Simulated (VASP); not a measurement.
```
AuZn
1.0
    3.18309     0.00000     0.00000
    0.00000     3.18309     0.00000
    0.00000     0.00000     3.18309
Zn Au
1 1
Direct
  0.50000   0.50000   0.50000
  0.04712   0.00000   0.00000
```

Level of theory: PBE GGA, VASP's PBE PAW potentials (set 64) (plane waves; VASP). Run with 480 eV cut-off, 10×10×10 Γ-centred mesh, first-order Methfessel-Paxton smearing of 0.10 eV, potentials Zn Au.

**Question.** Give the force on each atom (eV/Å).

**Answer.** 
```json
[
 {"atom": "Zn1", "Fx": "0.457", "Fy": "0.000", "Fz": "0.000"},
 {"atom": "Au2", "Fx": "-0.457", "Fy": "0.000", "Fz": "0.000"}
]
```

**Question.** Give the stress tensor in GPa (positive for a compressed cell).

**Answer.** 
```
0.58  0.00  0.00
0.00  1.68  0.00
0.00  0.00  1.68
```
The pressure is its mean diagonal, 1.31 GPa.

The compound is AuZn in the CsCl type structure. This cell was strained or had an atom moved on purpose. The electron count is odd and the run is not spin-polarised, which forces a metal.
